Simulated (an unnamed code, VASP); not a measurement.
# SrO: VASP beside the unnamed code

Aim: how closely do two programs agree when they are given the same cell, functional and k mesh? The cell is generated by rule, not measured, and may not be a known phase. The structure shown is the end of the unnamed-code relaxation below.

Calculated with the unnamed code; plane waves, with VASP 6.6.1 beside it; r2SCAN.

The structure was built from a prototype and need not be the compound's stable phase.

## Step 1: The starting structure

It takes space group I4/mmm (No. 139, tetragonal). Conventional cell: a = 3.833 Å, b = 3.833 Å, c = 5.036 Å, α = 90.00°, β = 90.00°, γ = 90.00°. O has 6 Sr at 2.52 to 2.71 Å nearest. Sr has 6 O at 2.52 to 2.71 Å nearest. Farther neighbours and most contacts between anions are not listed.

## Step 2: unnamed code: relaxation, r2SCAN

The unnamed code runs on its default PAW (the set named soft_2) files.

This run makes the geometry at which the two programs are then compared.

The input, input.yaml:

```yaml
crystal:
  lattice:
    - [3.833, 0.0, 0.0]
    - [0.0, 3.833, 0.0]
    - [0.0, 0.0, 5.0455235908]
  atoms:
    - { symbol: O, position: [0.0, 0.0, 0.0] }
    - { symbol: Sr, position: [0.5, 0.5, 0.0] }
    - { symbol: O, position: [0.5, 0.5, 0.5] }
    - { symbol: Sr, position: [0.0, 0.0, 0.5] }
kpoints:
  mp_grid: { grid: [6, 6, 6] }
scf:
  occupations: { method: fixed }
  max_iter: 120
hamiltonian:
  xc: r2scan
output: {}
relax:
  f_tol: 0.01
  max_steps: 40
  cell: { fix: [a, b, angles] }
```

On the command line:

```sh
dft run input.yaml --threads 4 --pin off --max-ram 10240MiB --backend cpu --events-out ev --progress --plain --runs-dir out
```

Numbers of over 12 decimals in the logs are rounded to 6 here.

What it wrote:

```text
Engine: dft, aarch64-unknown-linux-gnu
Pseudopotentials: kind: paw
Pseudopotential: O, paw, valence charge 6, recommended cutoff 500 eV (meta_gga), O.paw
Pseudopotential: Sr, paw, valence charge 10, recommended cutoff 500 eV (meta_gga), Sr.paw
Functional definition: r2SCAN
  parameter k0 = 0.174
  parameter k1 = 0.065
  parameter a1 = 4.9479
  exchange = r2scan_x(k0 = k0, k1 = k1, a1 = a1)
  correlation = r2scan_c
Crystal: 4 atoms, lattice volume = 74.128 Å³
Basis set: ecut = 500 eV, 1867 PW (Γ), exchange–correlation on 120×120×160 points (64 copies of the dense FFT grid, shifted against one another)
Bands: 20, of which v1, the nominal top of the filled ones, is band 16 counted from 1 (15 counted from 0)
Symmetry: 32 space group operations
Space group: I4/mmm (ITA 139), of the structure as read, at distance tolerance 4.2e-5 Å
k-points: 40 of 216
Non-local potential: O, projectors of the file, l = 0: 2, l = 1: 2, l = 2: 1
Non-local potential: Sr, projectors of the file, l = 0: 3, l = 1: 2, l = 2: 2
PAW form: soft (Blöchl's): semilocal exchange-correlation on the pseudo side does not see the compensation charge
PAW frozen core: O, regenerated for the run's functional (the file was generated under x = pbe(κ = 0.804, μ = 0.219515), c = pbe(β = 0.066725))
PAW frozen core: Sr, regenerated for the run's functional (the file was generated under x = pbe(κ = 0.804, μ = 0.219515), c = pbe(β = 0.066725))
PAW one-centre angular grid: O, 302 points (default); XC on 160 Gauss nodes
PAW one-centre angular grid: Sr, 302 points (default); XC on 160 Gauss nodes
Initial density: superposition of atomic densities (neutral atoms: chi_scale 0, normalization atom), corrected by the library's trained network
Initial wavefunctions: pseudopotential atomic-orbital guess
Functional: x = r2scan, c = r2scan; τ floored in thin density (d = 2e-4 eV/Å³)
SCF iter   1: F=—  HF=-8253.786139 eV  |F-HF|=—  |Δ(HF+E_count)|=         —  Δρ=8.04e-3  dr2=6.77e-2  dr2_τ=9.73e-2  ethr=1.77e-3  ⟨swp⟩=5.5  Hψ=3920  notcnv=0  defer=54
preconditioner: auto → Resta (q_TF=auto, 2.372 Å⁻¹)  ε∞=3.2  [insulator: Δε(μ)=3.746 eV  Ē_g=15.525 eV  n_scr=18 (ndim 8)  ℏωp=22.8 eV  f_vac=0.000  ε∞_Penn≈3.2]
SCF iter   2: F=—  HF=-8253.927631 eV  |F-HF|=—  |Δ(HF+E_count)|=   1.41e-1  Δρ=4.95e-3  dr2=6.35e-3  dr2_τ=3.23e-3  ethr=2.11e-4  ⟨swp⟩=2.7  Hψ=1836  notcnv=0  defer=77
SCF iter   3: F=—  HF=-8253.927294 eV  |F-HF|=—  |Δ(HF+E_count)|=   3.36e-4  Δρ=2.05e-3  dr2=2.14e-3  dr2_τ=1.92e-4  ethr=1.98e-5  ⟨swp⟩=2.1  Hψ=1207  notcnv=0  defer=78
SCF iter   4: F=—  HF=-8253.927005 eV  |F-HF|=—  |Δ(HF+E_count)|=   2.89e-4  Δρ=5.36e-4  dr2=9.67e-5  dr2_τ=1.72e-5  ethr=6.68e-6  ⟨swp⟩=2.7  Hψ=1265  notcnv=0  defer=78
SCF iter   5: F=—  HF=-8253.927015 eV  |F-HF|=—  |Δ(HF+E_count)|=   1.04e-5  Δρ=8.73e-5  dr2=3.48e-6  dr2_τ=2.83e-7  ethr=3.02e-7  ⟨swp⟩=2.2  Hψ=1446  notcnv=0  defer=75
SCF iter   6: F=-8253.927016 eV  HF=-8253.927016 eV  |F-HF|=5.47e-9  |Δ(HF+E_count)|=   9.23e-7  Δρ=6.89e-6  dr2=3.38e-8  dr2_τ=2.19e-9  ethr=3.13e-10  ⟨swp⟩=3.9  Hψ=3863  notcnv=0
SCF 1 converged in 6 iterations: F = -8253.927016 eV  dr2 = 3.38e-8
  greatest PAW one-centre occupation: 0.988 electrons in one spin orbital (limit 2), on the Sr atom at site 3 (counted from 0), in its partial waves of l = 0
relax step   1: F+E_penalty+E_count = -8253.92701631 eV  Δ(F+E_penalty+E_count) = +0.000e0 eV  max|allowed force component| = 2.598e-29 eV/Å  Δτ_max = 0.0000 Å  P = -5.121 GPa  Ω = 74.128 Å³  fix = [a, b, alpha, beta, gamma]  reactions: a -7.495, b -7.495 GPa  (6 SCF iters, dr2 threshold 1.00e-7 eV, accepted)
[...]
relax step   2: F+E_penalty+E_count = -8253.92718697 eV  Δ(F+E_penalty+E_count) = -1.707e-4 eV  max|allowed force component| = 2.633e-29 eV/Å  Δτ_max = 0.0000 Å  P = -4.873 GPa  Ω = 73.935 Å³  energy of the carried Pulay correction = +4.433e-5 eV  fix = [a, b, alpha, beta, gamma]  reactions: a -7.393, b -7.393 GPa  (4 SCF iters, dr2 threshold 3.49e-7 eV, accepted)
[...]
relax step   3: F+E_penalty+E_count = -8253.92720408 eV  Δ(F+E_penalty+E_count) = -1.711e-5 eV  max|allowed force component| = 2.860e-30 eV/Å  Δτ_max = 0.0000 Å  P = -4.950 GPa  Ω = 73.995 Å³  energy of the carried Pulay correction = +3.064e-5 eV  fix = [a, b, alpha, beta, gamma]  reactions: a -7.425, b -7.425 GPa  (4 SCF iters, dr2 threshold 6.94e-8 eV, accepted)
[...]
relax step   4: F+E_penalty+E_count = -8253.92716889 eV  Δ(F+E_penalty+E_count) = +3.519e-5 eV  max|allowed force component| = 1.849e-30 eV/Å  Δτ_max = 0.0000 Å  P = -4.950 GPa  Ω = 73.995 Å³  fix = [a, b, alpha, beta, gamma]  reactions: a -7.424, b -7.424 GPa  stress off target by 7.82e-4 GPa on what of the cell is left free  SCF on the basis re-selected at this cell (its energy is not comparable with the rows above)  (5 SCF iters)
basis re-selected at this cell: Δ(F+E_penalty+E_count) = +3.519e-5 eV, ΔP = +0.000 GPa vs the last step (what re-selecting the basis moved, of the pressure what is left beyond the Pulay correction that the steps carried, after the strain that the cell walked since its last selection, with what the two solves' SCF thresholds leave and, on support functions, any second-order correction that the steps lacked; it is no m [...]
SCF converged after 5 iterations
Free energy (F): -8253.927169 eV
Harris-Foulkes:  -8253.927169 eV  (|F-HF|=5.46e-12)
Internal energy: -8253.927169 eV  (E = F + TS)
E sigma→0 (E₀):  -8253.927169 eV
Fermi energy:    6.879036 eV
--- Per-component energies (eV) ---
  E_band       = -171.314876
  E_kinetic    = 843.869276
  E_local      = -1816.752292  (includes V_loc(G=0)·N_el)
  E_nonlocal   = 497.181611
  E_hartree    = 499.052986
  E_xc         = -476.812259
  E_vxc        = -571.362090  (∫ρ·V_xc dr)
  E_paw        = -5750.019701  (= ΣΔE_a)
  E_vpaw       = -155.477478  (= ΣTr[D̂ρ^β])
  E_aug_tail   = 0.002019  (compensation charges beyond the density's cutoff)
  E_vtau       = 33.118122  (kinetic-family band-sum trace: ∫τ·v_τ [+ j·A + Jᵃ·Aᵃ] dr)
  E_ewald      = -2050.092853
  E_core_change = -0.355955  (= ΣΔE_core)
  E_smearing   = -0.000000  (= −TS)
  E_closure    = -0.000000  (closes the sum)
  Σ components = -8253.927169   (vs F -8253.927169, Δ=0.00e0)
--- Forces (eV/Å), atoms counted from 1 ---
  atom   1  O     -0.00000000     0.00000000     0.00000000
  atom   2  Sr    -0.00000000    -0.00000000     0.00000000
  atom   3  O     -0.00000000     0.00000000     0.00000000
  atom   4  Sr    -0.00000000    -0.00000000     0.00000000
  max |Σ_I F_I| component: 4.04e-30 eV/Å
--- Stress (GPa, compression-positive) ---
       -7.424361      -0.000000       0.000000
       -0.000000      -7.424361       0.000000
        0.000000       0.000000      -0.000782
  P = ⅓ Tr σ = -4.9498 GPa (-49.498 kbar)
--- Relaxed structure (3 steps of the walk, 3 accepted, 1 SCFs on fresh bases) ---
  F+E_penalty+E_count = -8253.92716889 eV   max|allowed force component| = 1.849e-30 eV/Å   (the final SCF, on the basis selected at the relaxed cell)
  cell:  # Å, volume = 73.9945 Å³
    - [3.833, 0, 0.0]
    - [0, 3.833, 0.0]
    - [0.0, 0.0, 5.036419]
  atoms:
    - { symbol: O, position: [0, 0, 0.0] }
    - { symbol: Sr, position: [0.5, 0.5, 0.0] }
    - { symbol: O, position: [0.5, 0.5, 0.5] }
    - { symbol: Sr, position: [0, 0, 0.5] }
```

The job ended after 6 s (4 threads of Arm Neoverse V2, shared host; peak memory 0.54 GiB).

## Step 3: VASP: single point, r2SCAN

The same cell, functional and mesh now go to VASP, with its own data sets.

Lines of VASP's logs that name or quote its potential files are left out.

The input, INCAR:

```
  PREC = Accurate
  ENCUT = 520
  EDIFF = 1E-7
  ISMEAR = 0
  SIGMA = 0.01
  LREAL = F
  LASPH = T
  NELM = 60
  ALGO = Normal
  ISIF = 2
  LWAVE = F
  LCHARG = F
  METAGGA = R2SCAN
  LMIXTAU = T
  NBANDS = 24
```

The input, POSCAR:

```
SrO
1.0
    3.8330000000      0.0000000000      0.0000000000
    0.0000000000      3.8330000000      0.0000000000
    0.0000000000      0.0000000000      5.0364193211
O Sr
2 2
Direct
    0.0000000000      0.0000000000      0.0000000000
    0.5000000000      0.5000000000      0.5000000000
    0.5000000000      0.5000000000      0.0000000000
    0.0000000000      0.0000000000      0.5000000000
```

The input, KPOINTS:

```
Automatic mesh
0
Gamma
  6 6 6
```

PAW data sets: O and Sr_sv (PBE family, release 64).

On the command line:

```sh
mpirun -np 1 vasp_std > vasp.out
```

What it wrote:

```text
[banner, memory and clock lines left out]
POSCAR found type information on POSCAR O Sr
 POSCAR found :  2 types and       4 ions
|                                                                             |
|                                                                             |
|     You enforced a specific xc type in the INCAR file but a different       |
|     [... a line on the potential file left out ...]
|     I HOPE YOU KNOW WHAT YOU ARE DOING!                                     |
|                                                                             |

 LDA part: xc-table for (None), standard interpolation
 POSCAR, INCAR and KPOINTS ok, starting setup
 FFT: planning ... GRIDC
 FFT: planning ... GRID_SOFT
 FFT: planning ... GRID
 WAVECAR not read
 entering main loop
N       E                     dE             d eps       ncg     rms          rms(c)
DAV:   1     0.135574763001E+03    0.13557E+03   -0.16287E+04  1920   0.129E+03
DAV:   2    -0.577273841579E+02   -0.19330E+03   -0.18125E+03  2776   0.287E+02
DAV:   3    -0.689237908818E+02   -0.11196E+02   -0.11093E+02  2880   0.597E+01
DAV:   4    -0.693162090564E+02   -0.39242E+00   -0.39216E+00  2736   0.834E+00
DAV:   5    -0.693192139230E+02   -0.30049E-02   -0.30048E-02  2664   0.854E-01    0.200E+01
DAV:   6    -0.563827641270E+02    0.12936E+02   -0.13793E+01  2568   0.203E+01    0.203E+01
DAV:   7    -0.531766925616E+02    0.32061E+01   -0.96651E-01  2296   0.679E+00    0.110E+01
DAV:   8    -0.558882557557E+02   -0.27116E+01   -0.10751E+00  1968   0.838E+00    0.444E+00
DAV:   9    -0.535303476766E+02    0.23579E+01   -0.78916E-01  1952   0.705E+00    0.543E-01
DAV:  10    -0.539766050940E+02   -0.44626E+00   -0.23446E-01  1952   0.457E+00    0.328E-01
DAV:  11    -0.539407538224E+02    0.35851E-01   -0.33858E-02  2096   0.177E+00    0.384E-01
DAV:  12    -0.539406529239E+02    0.10090E-03   -0.34335E-03  2504   0.568E-01    0.176E-01
DAV:  13    -0.539295426569E+02    0.11110E-01   -0.38685E-03  2016   0.545E-01    0.251E-01
DAV:  14    -0.539421373387E+02   -0.12595E-01   -0.66059E-03  1984   0.790E-01    0.776E-02
DAV:  15    -0.539422671023E+02   -0.12976E-03   -0.98528E-05  2416   0.873E-02    0.515E-02
DAV:  16    -0.539422441595E+02    0.22943E-04   -0.12079E-05  2256   0.344E-02    0.217E-02
DAV:  17    -0.539422572553E+02   -0.13096E-04   -0.39314E-05  2120   0.542E-02    0.497E-03
DAV:  18    -0.539422649557E+02   -0.77004E-05   -0.21154E-06  2408   0.127E-02    0.468E-03
DAV:  19    -0.539422638436E+02    0.11121E-05   -0.64259E-07  2360   0.547E-03    0.197E-03
DAV:  20    -0.539422684455E+02   -0.46019E-05   -0.17946E-06  2008   0.135E-02    0.201E-03
DAV:  21    -0.539422687271E+02   -0.28160E-06   -0.90114E-08  1544   0.288E-03    0.143E-03
DAV:  22    -0.539422687512E+02   -0.24159E-07   -0.40092E-08  1440   0.138E-03
   1 F= -.53942269E+02 E0= -.53942269E+02  d E =-.284653E-18
```

OUTCAR, selected parts (step 3):

```text
 ion  position               nearest neighbor table
   1  0.000  0.000  0.000-   4 2.52   4 2.52   3 2.71   3 2.71   3 2.71   3 2.71
   2  0.500  0.500  0.500-   3 2.52   3 2.52   4 2.71   4 2.71   4 2.71   4 2.71
   3  0.500  0.500  0.000-   2 2.52   2 2.52   1 2.71   1 2.71   1 2.71   1 2.71   4 3.70   4 3.70
                             4 3.70   4 3.70   4 3.70   4 3.70   4 3.70   4 3.70
   4  0.000  0.000  0.500-   1 2.52   1 2.52   2 2.71   2 2.71   2 2.71   2 2.71   3 3.70   3 3.70
                             3 3.70   3 3.70   3 3.70   3 3.70   3 3.70   3 3.70

   2 primitive cells build up your supercell.

   2 primitive cells build up your supercell.

----------------------------------------------------------------------------------------

  volume of cell :      36.9973

  direct lattice vectors                    reciprocal lattice vectors
    -1.916500000 -1.916500000 -2.518209661     0.000000000 -0.260892252 -0.198553761
     1.916500000  1.916500000 -2.518209661     0.260892252  0.000000000 -0.198553761
     1.916500000 -1.916500000  2.518209661     0.260892252 -0.260892252  0.000000000

 Following reciprocal coordinates:
            Coordinates               Weight
  0.000000  0.000000  0.000000      1.000000
  0.166667  0.000000  0.000000      4.000000
  0.333333  0.000000  0.000000      4.000000
  0.500000  0.000000  0.000000      2.000000
  0.166667  0.166667  0.000000      4.000000
  0.333333  0.166667  0.000000      8.000000
[...]
10     -13.3861      2.00000
     11      -0.3364      2.00000
     12      -0.1966      2.00000
     13       0.2807      2.00000
     14       0.4620      2.00000
     15       0.5142      2.00000
     16       0.6763      2.00000
     17       6.4273      0.00000
     18       7.2213      0.00000
     19       7.5116      0.00000
     20       7.5438      0.00000
     21       9.4386      0.00000
     22       9.7232      0.00000
     23      10.1584      0.00000
     24      11.0742      0.00000

 k-point    17 :       0.5000    0.1667    0.1667
  band No.  band energies     occupation
      1     -32.7008      2.00000
      2     -32.7008      2.00000
      3     -15.7739      2.00000
      4     -15.7739      2.00000
      5     -14.1846      2.00000
      6     -14.1846      2.00000
      7     -14.0514      2.00000
      8     -14.0514      2.00000
      9     -13.3869      2.00000
     10     -13.3869      2.00000
     11      -0.3513      2.00000
     12      -0.3513      2.00000
     13       0.1947      2.00000
     14       0.1947      2.00000
     15       0.5879      2.00000
     16       0.5879      2.00000
     17       6.6794      0.00000
     18       6.6794      0.00000
     19       8.2897      0.00000
     20       8.2897      0.00000
     21      10.1382      0.00000
     22      10.1382      0.00000
     23      10.5216      0.00000
     24      10.5216      0.00000

 k-point    18 :       0.3333    0.3333    0.1667
  band No.  band energies     occupation
      1     -32.7110      2.00000
      2     -32.6802      2.00000
      3     -15.5699      2.00000
      4     -15.5275      2.00000
      5     -14.5181      2.00000
      6     -14.1593      2.00000
      7     -14.1048      2.00000
      8     -14.1044      2.00000
      9     -13.5781      2.00000
     10     -13.5561      2.00000
     11      -0.1700      2.00000
     12       0.0665      2.00000
     13       0.3069      2.00000
     14       0.6003      2.00000
     15       0.6534      2.00000
     16       0.6887      2.00000
     17       5.6928      0.00000
     18       6.3360      0.00000
     19       8.0311      0.00000
     20       8.4194      0.00000
     21       9.7900      0.00000
     22      10.2576      0.00000
     23      10.5582      0.00000
     24      11.5583      0.00000

 k-point    19 :       0.5000    0.3333    0.1667
  band No.  band energies     occupation
      1     -32.6901      2.00000
      2     -32.6901      2.00000
      3     -15.4776      2.00000
      4     -15.4776      2.00000
      5     -14.4226      2.00000
      6     -14.4226      2.00000
      7     -14.0923      2.00000
      8     -14.0923      2.00000
      9     -13.6606      2.00000
     10     -13.6606      2.00000
     11       0.1002      2.00000
     12       0.1002      2.00000
     13       0.4447      2.00000
     14       0.4447      2.00000
     15       0.6904      2.00000
     16       0.6904      2.00000
     17       5.6566      0.00000
     18       5.6566      0.00000
     19       8.8962      0.00000
     20       8.8962      0.00000
     21       9.9488      0.00000
     22       9.9488      0.00000
     23      11.3257      0.00000
     24      11.3257      0.00000

 [... further k-points ...]

------------------------ aborting loop because EDIFF is reached ----------------------------------------

  FORCE on cell =-STRESS in cart. coord.  units (eV):
  Direction    XX          YY          ZZ          XY          YZ          ZX
  --------------------------------------------------------------------------------------
  augment    21.85152    21.85152    22.56127    -0.00000    -0.00000    -0.00000
  -------------------------------------------------------------------------------------
  Total       -3.3065617     -3.3065617      0.3216846      0.0000000      0.0000000      0.0000000
  in kB      -71.5958237    -71.5958237      6.9653232      0.0000000      0.0000000      0.0000000
  external PRESSURE =     -45.4087747 kB  Pullay stress =       0.0000000 kB

 VOLUME and BASIS-vectors are now :
 -----------------------------------------------------------------------------
  energy-cutoff  :      520.00
  volume of cell :       73.99
      direct lattice vectors                 reciprocal lattice vectors
     3.833000000  0.000000000  0.000000000     0.260892252  0.000000000  0.000000000
     0.000000000  3.833000000  0.000000000     0.000000000  0.260892252  0.000000000
     0.000000000  0.000000000  5.036419321     0.000000000  0.000000000  0.198553761

 POSITION                                       TOTAL-FORCE (eV/Angst)
 -----------------------------------------------------------------------------------
      0.00000      0.00000      0.00000        -0.000000     -0.000000     -0.000000
      1.91650      1.91650      2.51821         0.000000      0.000000     -0.000000
      1.91650      1.91650      0.00000        -0.000000     -0.000000      0.000000
      0.00000      0.00000      2.51821        -0.000000     -0.000000      0.000000
 -----------------------------------------------------------------------------------
    total drift:                                0.000000      0.000000      0.000000

  FREE ENERGIE OF THE ION-ELECTRON SYSTEM (eV)
  ---------------------------------------------------
  free  energy   TOTEN  =       -53.9422687512 eV

  energy  without entropy=      -53.9422687512  energy(sigma->0) =      -53.94226875

[... 5 further parts left out ...]
```

The run ends at a pressure of -4.54 GPa.

## Step 4: Comparison

Known differences besides the potentials themselves: VASP keeps PBE cores, the unnamed code makes them for the functional; fixed occupations in the unnamed code, narrow Gaussian smearing in VASP; the cutoff is 500 eV in the unnamed code and 520 eV in VASP; the unnamed code's pressure holds a Pulay correction, VASP's none. Total energies have different zeros and are not compared.

Both answers:

| quantity | unnamed code | VASP | difference |
| --- | --- | --- | --- |
| pressure (GPa) | -4.95 | -4.54 | -0.41 |
| gap on the k mesh (eV) | 3.485 | 3.436 | +0.049 |

A gap on the mesh is an upper bound, since the band edges may lie between its points.

## Step 5: Results

```json
{
 "difference in gap on the k mesh (single point, r2SCAN)": "0.049 eV"
}
```

What this shows: The difference in gap on the k mesh is 0.049 eV (single point, r2SCAN), within the 0.08 eV picked in this series as the mark of a large difference. 1 further pair of this series is not shown here. Such differences can come from data sets, numerical settings and the points named under the comparisons, not from the functional's error against experiment.

[Lines on the potential files, build, host, timing and source positions are cut from VASP's logs without a mark.]

[Logs are printed without paths, hosts, clocks, repeated set-up lines and the standing remarks that a program may print on its own settings, such as how far it seeks lower states.]

[Hosts, paths, dates, database ids (printed as entryN), source tags and the programs' standing remarks are cut or masked in the printed files.]

[VASP runs that did not converge can be left out without a line of their own.]
